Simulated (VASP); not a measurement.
# How biaxial strain in the (110) plane changes BN (F-43m)

How do the elastic response and the band edges of BN follow biaxial strain in the (110) plane?

Program: VASP 6.6.1. Level of theory: LDA; plane waves and PAW (B, N), in the first sound run; inputs show where later runs differ. Results are calculated unless marked as measured.

## 1. The starting structure

It takes space group F-43m (No. 216, cubic). The conventional cell has a = 3.616 Å, b = 3.616 Å, c = 3.616 Å, α = 90.00°, β = 90.00°, γ = 90.00°. Nearest to B lie 4 N at 1.57 Å. N has 4 B at 1.57 Å nearest. Farther neighbours and most contacts between anions are not listed.

Coordinates:

```cif
data_structure
_symmetry_space_group_name_H-M 'P 1'
_symmetry_Int_Tables_number 1
_cell_length_a 2.5569
_cell_length_b 2.5569
_cell_length_c 2.5569
_cell_angle_alpha 60.000
_cell_angle_beta 60.000
_cell_angle_gamma 60.000
_cell_volume 11.82
loop_
_atom_site_label
_atom_site_type_symbol
_atom_site_fract_x
_atom_site_fract_y
_atom_site_fract_z
_atom_site_occupancy
B1 B 0.00000 0.00000 0.00000 1
N2 N 0.25000 0.25000 0.25000 1
```

## 2. Relax the crystal, LDA

The series starts from the cell that this level prefers, so that zero strain is near zero stress.

This step took 2 runs in a row; the last is shown.

Level: LDA; plane waves and PAW (B, N).

File INCAR:

```
SYSTEM = BN
PREC = Accurate
ENCUT = 600
EDIFF = 1E-07
NELM = 120
ISMEAR = 0
SIGMA = 0.02
LREAL = .FALSE.
ALGO = Normal
GGA = CA
NBANDS = 10
LASPH = .TRUE.
LORBIT = 11
LWAVE = .FALSE.
LCHARG = .FALSE.
KPAR = 12
IBRION = 2
NSW = 40
ISIF = 3
EDIFFG = -0.005
POTIM = 0.4
```

File POSCAR:

```
BN
1.0
    0.0000000000      1.7913124886      1.7913124886
    1.7913124886      0.0000000000      1.7913124886
    1.7913124886      1.7913124886      0.0000000000
B N
1 1
Direct
    0.0000000000      0.0000000000      0.0000000000
    0.2500000000      0.2500000000      0.2500000000
```

File KPOINTS:

```
Automatic mesh
0
Gamma
14 14 14
0 0 0
```

Potentials, in the order of the species: B and N (LDA family, release 64).

Run with:

```bash
$ mpirun -np 12 vasp_std
```

What it wrote:

```text
[banner, memory and clock lines left out]
running   12 mpi-ranks, on    1 nodes
[...]
|                                                                             |
|           W    W    AA    RRRRR   N    N  II  N    N   GGGG   !!!           |
|           W    W   A  A   R    R  NN   N  II  NN   N  G    G  !!!           |
|           W    W  A    A  R    R  N N  N  II  N N  N  G       !!!           |
|           W WW W  AAAAAA  RRRRR   N  N N  II  N  N N  G  GGG   !            |
|           WW  WW  A    A  R   R   N   NN  II  N   NN  G    G                |
|           W    W  A    A  R    R  N    N  II  N    N   GGGG   !!!           |
|                                                                             |
|     For optimal performance we recommend to set                             |
|       NCORE = 2 up to number-of-cores-per-socket                            |
|     NCORE specifies how many cores store one orbital (NPAR=cpu/NCORE).      |
|     This setting can greatly improve the performance of VASP for DFT.       |
[...]
|     Unfortunately you need to use the default for GW and RPA                |
|     calculations (for HF NCORE is supported but not extensively tested      |
|     yet).                                                                   |
|                                                                             |

 LDA part: xc-table for (Slater(with rela. corr.)+CA(PZ))
 , standard interpolation
 POSCAR, INCAR and KPOINTS ok, starting setup
[...]
entering main loop
       N       E                     dE             d eps       ncg     rms          rms(c)
DAV:   1     0.109638735813E+02    0.10964E+02   -0.55379E+03  2114   0.887E+02
DAV:   2    -0.201365324263E+02   -0.31100E+02   -0.30342E+02  2490   0.172E+02
DAV:   3    -0.205964892827E+02   -0.45996E+00   -0.45904E+00  2446   0.185E+01
DAV:   4    -0.205971144821E+02   -0.62520E-03   -0.62518E-03  2254   0.767E-01
[...]
DAV:  10    -0.194164105011E+02    0.15730E-04   -0.44267E-05  2334   0.673E-02    0.138E-02
DAV:  11    -0.194164109778E+02   -0.47673E-06   -0.17733E-06  2318   0.968E-03    0.613E-03
DAV:  12    -0.194164109081E+02    0.69730E-07   -0.50014E-07  2238   0.445E-03
   1 F= -.19416411E+02 E0= -.19416411E+02  d E =-.194164E+02
[...]
reached required accuracy - stopping structural energy minimisation
```

Wall time 2.4 s (12 MPI ranks of Intel Xeon Platinum 8559C (Emerald Rapids), shared host); peak memory 1.4 GiB; 18 s of CPU time.

The logs omit lines about the potential files and the build; timing stands in the text.

Parts of OUTCAR (step 2):

```text
  Total        0.0020121      0.0020121      0.0020121      0.0000000      0.0000000      0.0000000
  in kB        0.2804314      0.2804314      0.2804314      0.0000000      0.0000000      0.0000000
  external PRESSURE =       0.2804314 kB  Pullay stress =       0.0000000 kB

 POSITION                                       TOTAL-FORCE (eV/Angst)
 -----------------------------------------------------------------------------------
      0.00000      0.00000      0.00000        -0.000000      0.000000      0.000000
      0.89566      0.89566      0.89566         0.000000     -0.000000     -0.000000
 -----------------------------------------------------------------------------------
    total drift:                               -0.000000     -0.000000     -0.000000

  FREE ENERGIE OF THE ION-ELECTRON SYSTEM (eV)
  ---------------------------------------------------
  free  energy   TOTEN  =       -19.4164109081 eV

  energy  without entropy=      -19.4164109081  energy(sigma->0) =      -19.41641091

 reached required accuracy - stopping structural energy minimisation

[... 3 further parts left out ...]
[key lines of the parts left out:]
E-fermi :   7.8891
```

This run gave:

- energy(sigma→0) of the program: -19.4164 eV
- stress, compression positive: 0.03 along [110], 0.03 across it (mean), GPa
- volume: 11.496 Å³
- ionic steps: 1

## 3. Strain along the normal, LDA

One member in full: the plane is strained by -2 %, and the strain along the normal is moved by secant steps until the normal stress is under 0.012 GPa or five steps are spent; the atoms relax at each step.

This step took 4 runs, each at a new trial strain with the atoms of the one before; the last is shown.

Level: LDA; plane waves and PAW (B, N); cell typed or built by script.

INCAR, as its differences from that of step 2:

```diff
@@ -15,7 +15,7 @@
 LCHARG = .FALSE.
-KPAR = 12
-IBRION = 2
-NSW = 40
-ISIF = 3
-EDIFFG = -0.005
-POTIM = 0.4
+KPAR = 3
+IBRION = 1
+NSW = 25
+ISIF = 2
+EDIFFG = -0.004
+POTIM = 0.3
```

File POSCAR:

```
BN
1.0
    0.0224672050      1.7779534440      1.7554862390
    1.7779534440      0.0224672050      1.7554862390
    1.8004206500      1.8004206500      0.0000000000
B N
1 1
Direct
    0.0006378131      0.0006378131      0.9993621869
    0.2493621869      0.2493621869      0.2506378131
```

KPOINTS is that of step 2.

Run with:

```bash
$ mpirun -np 3 vasp_std
```

What it wrote:

```text
[banner, memory and clock lines left out]
running    3 mpi-ranks, on    1 nodes
[...]
LDA part: xc-table for (Slater(with rela. corr.)+CA(PZ))
 , standard interpolation
 POSCAR, INCAR and KPOINTS ok, starting setup
[...]
entering main loop
       N       E                     dE             d eps       ncg     rms          rms(c)
DAV:   1     0.110063240585E+02    0.11006E+02   -0.56317E+03  8720   0.893E+02
DAV:   2    -0.201471576825E+02   -0.31153E+02   -0.30182E+02 10150   0.170E+02
DAV:   3    -0.206359822124E+02   -0.48882E+00   -0.48785E+00 10058   0.187E+01
DAV:   4    -0.206366105826E+02   -0.62837E-03   -0.62836E-03  9410   0.771E-01
[...]
DAV:  10    -0.193831827543E+02    0.15384E-04   -0.42479E-05  9768   0.665E-02    0.141E-02
DAV:  11    -0.193831831631E+02   -0.40882E-06   -0.15366E-06  9444   0.937E-03    0.615E-03
DAV:  12    -0.193831831192E+02    0.43896E-07   -0.37645E-07  7252   0.400E-03
   1 F= -.19383183E+02 E0= -.19383183E+02  d E =-.193832E+02
 BRION: g(F)=  0.912E-06 g(S)=  0.000E+00
 reached required accuracy - stopping structural energy minimisation
```

It took 14 s on 3 MPI ranks; peak memory 0.46 GiB.

OUTCAR, selected parts (step 3):

```text
  Total        0.8863508      0.8863508      1.4260627     -0.8861203     -0.0000000     -0.0000000
  in kB      127.9727180    127.9727180    205.8971682   -127.9394384     -0.0000001     -0.0000001
  external PRESSURE =     153.9475347 kB  Pullay stress =       0.0000000 kB

 POSITION                                       TOTAL-FORCE (eV/Angst)
 -----------------------------------------------------------------------------------
      1.80042      1.80042      0.00224         0.000000      0.000000     -0.003969
      0.90021      0.90021      0.87550        -0.000000     -0.000000      0.003969
 -----------------------------------------------------------------------------------
    total drift:                               -0.000000     -0.000000     -0.000108

  FREE ENERGIE OF THE ION-ELECTRON SYSTEM (eV)
  ---------------------------------------------------
  free  energy   TOTEN  =       -19.3831831192 eV

  energy  without entropy=      -19.3831831192  energy(sigma->0) =      -19.38318312

[... 1 part as in an earlier step ...]

[... 3 further parts left out ...]
[key lines of the parts left out:]
E-fermi :   8.4714
```

This run gave:

- energy(sigma→0) of the program: -19.3832 eV
- stress, compression positive: 0.00 along [110], 23.09 across it (mean), GPa
- ionic steps: 1

## 4. Band edges, TB-mBJ with spin-orbit coupling

Short lines in KPOINTS_OPT sample the zone centre along and across the normal of the plane, for masses, and the other valleys.

Level: TB-mBJ, spin-orbit coupling; plane waves and PAW (B, N); cell typed or built by script.

TB-mBJ has no energy functional, so the total energy, stress and pressure in this output mean nothing.

File INCAR:

```
SYSTEM = BN
PREC = Accurate
ENCUT = 600
EDIFF = 1E-06
NELM = 150
ISMEAR = 0
SIGMA = 0.02
LREAL = .FALSE.
ALGO = Normal
METAGGA = MBJ
LASPH = .TRUE.
LNONCOLLINEAR = .TRUE.
MAGMOM = 0 0 0 0 0 0
NBANDS = 18
GGA_COMPAT = .FALSE.
LSORBIT = .TRUE.
LWAVE = .FALSE.
LCHARG = .FALSE.
KPAR = 3
```

POSCAR is that of step 3.

File KPOINTS:

```
Automatic mesh
0
Gamma
11 11 11
0 0 0
```

File KPOINTS_OPT:

```
Line mode
6
Line-mode
Reciprocal
  0.00000000   0.00000000   0.00000000
  0.01013093   0.01013093   0.02026185

  0.00000000   0.00000000   0.00000000
 -0.00987808   0.00987808  -0.00000000

  0.31000000   0.31000000   0.00000000
  0.50000000   0.50000000   0.00000000

  0.00000000   0.31000000   0.31000000
  0.00000000   0.50000000   0.50000000

  0.45000000   0.45000000   0.45000000
  0.50000000   0.50000000   0.50000000

  0.45000000   0.00000000   0.00000000
  0.50000000   0.00000000   0.00000000

  0.42500000   0.42500000   0.00000000
  0.42517879   0.43914850   0.01432729

  0.50000000   0.50000000   0.50000000
  0.49012192   0.50987808   0.50000000
```

Run with:

```bash
$ mpirun -np 3 vasp_ncl
```

What it wrote:

```text
[banner, memory and clock lines left out]
running    3 mpi-ranks, on    1 nodes
[...]
|                                                                             |
|               ----> ADVICE to this user running VASP <----                  |
|                                                                             |
|     You enforced a specific xc type in the INCAR file but a different       |
|     [... a line on the potential file left out ...]
|     I HOPE YOU KNOW WHAT YOU ARE DOING!                                     |
|                                                                             |

 LDA part: xc-table for (None), standard interpolation
 POSCAR, INCAR and KPOINTS ok, starting setup
[...]
entering main loop
       N       E                     dE             d eps       ncg     rms          rms(c)
DAV:   1     0.204404604809E+02    0.20440E+02   -0.47328E+03 14272   0.100E+03
DAV:   2    -0.201615824792E+02   -0.40602E+02   -0.37963E+02 19300   0.224E+02
DAV:   3    -0.213409403632E+02   -0.11794E+01   -0.11714E+01 16256   0.325E+01
DAV:   4    -0.213434457451E+02   -0.25054E-02   -0.25048E-02 15290   0.173E+00
[...]
DAV:  34    -0.186961893491E+02   -0.58807E-05   -0.65752E-12  7194   0.349E-05    0.248E-06
DAV:  35    -0.186961913100E+02   -0.19609E-05   -0.58998E-12  7188   0.297E-05    0.666E-07
DAV:  36    -0.186961916621E+02   -0.35213E-06   -0.10470E-12  7188   0.113E-05
   1 F= -.18696192E+02 E0= -.18696192E+02  d E =-.217751E-48  mag=     0.0000    -0.0000    -0.0000
 Start KPOINTS_OPT (optional k-point list driver)
k-point batch [1-48\48]
       N       E                     dE             ncg
DAV:   1     0.265303218580E+04   -0.12170E+05     1728
DAV:   2     0.537227790072E+03   -0.21158E+04     2402
DAV:   3     0.482718690862E+03   -0.54509E+02     1950
DAV:   4     0.482624515418E+03   -0.94175E-01     1938
DAV:   5     0.482624372431E+03   -0.14299E-03     1928
DAV:   6     0.482624372122E+03   -0.30862E-06     1530
```

Run time: 3 min. Hardware: 3 MPI ranks; peak memory 1.1 GiB; 8.8 min of CPU time.

Parts of OUTCAR (step 4):

```text
  LATTYP: Found a body centered orthorhombic cell.
 ALAT       =     2.4826324478
 B/A-ratio  =     1.0255965612
 C/A-ratio  =     1.4142135624

 Subroutine GETGRP returns: Found  4 space group operations
 (whereof  4 operations were pure point group operations)

The static configuration has the point symmetry C_2v.

 Found    396 irreducible k-points:

   k-points           NKPTS =    396   k-points in BZ     NKDIM =    396   number of bands    NBANDS=     18

   dimension x,y,z NGX =    20 NGY =   20 NGZ =   20
   dimension x,y,z NGXF=    40 NGYF=   40 NGZF=   40

   ENCUT  =  600.0 eV  44.10 Ry    6.64 a.u.   4.99  4.99  5.09*2*pi/ulx,y,z

   NELECT =       8.0000    total number of electrons

 E-fermi :   8.5638

 k-point     1 :       0.0000    0.0000    0.0000
  band No.  band energies     occupation
    ...
      4       8.1488      1.00000
      5       8.3277      1.00000
      6       8.3277      1.00000
      7       8.3635      1.00000
      8       8.3635      1.00000
      9      18.5603      0.00000
     10      18.5603      0.00000
     11      18.6828      0.00000
     12      18.6828      0.00000
     13      19.2067      0.00000
    ...

 k-point     2 :       0.0909   -0.0000    0.0000
  band No.  band energies     occupation
    ...
      4       7.2916      1.00000
      5       7.9289      1.00000
      6       7.9289      1.00000
      7       8.1359      1.00000
      8       8.1370      1.00000
      9      18.8755      0.00000
     10      18.8766      0.00000
     11      18.9243      0.00000
     12      18.9244      0.00000
     13      19.4762      0.00000
    ...

  Total       -4.4206111     -4.4206111     -3.7565058     -0.8433469      0.0000000      0.0000000
  in kB     -638.2547497   -638.2547497   -542.3701888   -121.7637441      0.0000002      0.0000002
  external PRESSURE =    -606.2932294 kB  Pullay stress =       0.0000000 kB

 POSITION                                       TOTAL-FORCE (eV/Angst)
 -----------------------------------------------------------------------------------
      1.80042      1.80042      0.00224         0.000000      0.000000     -0.298251
      0.90021      0.90021      0.87550        -0.000000     -0.000000      0.298251
 -----------------------------------------------------------------------------------
    total drift:                               -0.000000     -0.000000     -0.554337

  FREE ENERGIE OF THE ION-ELECTRON SYSTEM (eV)
  ---------------------------------------------------
  free  energy   TOTEN  =       -18.6961916621 eV

  energy  without entropy=      -18.6961916621  energy(sigma->0) =      -18.69619166

 Spin-Orbit-Coupling matrix elements
 Ion:    1  E_soc:     -0.0000031
 Ion:    2  E_soc:     -0.0000389

[... 1 part as in an earlier step ...]

[... 7 further parts left out ...]
```

## 5. Band edges, r2SCAN with spin-orbit coupling

Short lines in KPOINTS_OPT sample the zone centre along and across the normal of the plane, for masses, and the other valleys.

Level: r2SCAN, spin-orbit coupling; plane waves and PAW (B, N); cell typed or built by script.

INCAR, as its differences from that of step 4:

```diff
@@ -4,3 +4,3 @@
 EDIFF = 1E-06
-NELM = 150
+NELM = 100
 ISMEAR = 0
@@ -9,3 +9,3 @@
 ALGO = Normal
-METAGGA = MBJ
+METAGGA = R2SCAN
 LASPH = .TRUE.
```

POSCAR is that of step 4.

KPOINTS is that of step 4.

KPOINTS_OPT is that of step 4.

Run with:

```bash
$ mpirun -np 3 vasp_ncl
```

What it wrote:

```text
[banner, memory and clock lines left out]
running    3 mpi-ranks, on    1 nodes
[...]
[... a notice as in an earlier step ...]

 LDA part: xc-table for (None), standard interpolation
 POSCAR, INCAR and KPOINTS ok, starting setup
[...]
entering main loop
       N       E                     dE             d eps       ncg     rms          rms(c)
DAV:   1     0.235556621218E+01    0.23556E+01   -0.48077E+03 14272   0.102E+03
DAV:   2    -0.393281025236E+02   -0.41684E+02   -0.38964E+02 19274   0.231E+02
DAV:   3    -0.405264688151E+02   -0.11984E+01   -0.11897E+01 16386   0.330E+01
DAV:   4    -0.405290817737E+02   -0.26130E-02   -0.26123E-02 15310   0.179E+00
[...]
DAV:  10    -0.371950270113E+02   -0.11964E-03   -0.36552E-04 15030   0.208E-01    0.484E-02
DAV:  11    -0.371950168789E+02    0.10132E-04   -0.21454E-05 14820   0.729E-02    0.940E-03
DAV:  12    -0.371950173296E+02   -0.45069E-06   -0.28813E-06 15166   0.202E-02
   1 F= -.37195017E+02 E0= -.37195017E+02  d E =-.319191E-11  mag=    -0.0000     0.0000     0.0000
 Start KPOINTS_OPT (optional k-point list driver)
k-point batch [1-48\48]
       N       E                     dE             ncg
DAV:   1     0.253647887930E+04   -0.12287E+05     1728
DAV:   2     0.410194442852E+03   -0.21263E+04     2382
DAV:   3     0.354022280770E+03   -0.56172E+02     1946
DAV:   4     0.353925377113E+03   -0.96904E-01     1924
DAV:   5     0.353925257070E+03   -0.12004E-03     1888
DAV:   6     0.353925256869E+03   -0.20140E-06     1534
```

Elapsed: 4 min, on 3 MPI ranks; peak memory 1 GiB.

OUTCAR, selected parts (step 5):

```text
  Total        1.5977143      1.5977143      2.1626370     -0.9200744     -0.0000000     -0.0000000
  in kB      230.6804867    230.6804867    312.2449169   -132.8417870     -0.0000001     -0.0000001
  external PRESSURE =     257.8686301 kB  Pullay stress =       0.0000000 kB

 POSITION                                       TOTAL-FORCE (eV/Angst)
 -----------------------------------------------------------------------------------
      1.80042      1.80042      0.00224         0.000000      0.000000     -0.026550
      0.90021      0.90021      0.87550        -0.000000     -0.000000      0.026550
 -----------------------------------------------------------------------------------
    total drift:                               -0.000000     -0.000000     -0.000812

  FREE ENERGIE OF THE ION-ELECTRON SYSTEM (eV)
  ---------------------------------------------------
  free  energy   TOTEN  =       -37.1950173296 eV

  energy  without entropy=      -37.1950173296  energy(sigma->0) =      -37.19501733

[... 2 parts as in an earlier step ...]

[... 1 further part left out ...]
[key lines of the parts left out:]
E-fermi :   8.4252
```

This run gave:

```
energy(sigma→0) of the program : -37.1950 eV
stress, compression positive   : 9.78 along [110], 33.79 across it (mean), GPa
```

The run ends at a pressure of 25.79 GPa, with forces up to 0.027 eV/Å.

[end of part 1 of 2]

[Lines on the potential files, build, host, timing and source positions are cut from VASP's logs without a mark.]

[Logs are printed without paths, hosts, clocks, repeated set-up lines and the standing remarks that a program may print on its own settings, such as how far it seeks lower states.]

[Hosts, paths, dates, database ids (printed as entryN), source tags and the programs' standing remarks are cut or masked in the printed files.]

[In band tables of VASP the shares of atoms and orbitals are scaled to a sum of 1 inside the atoms' spheres.]
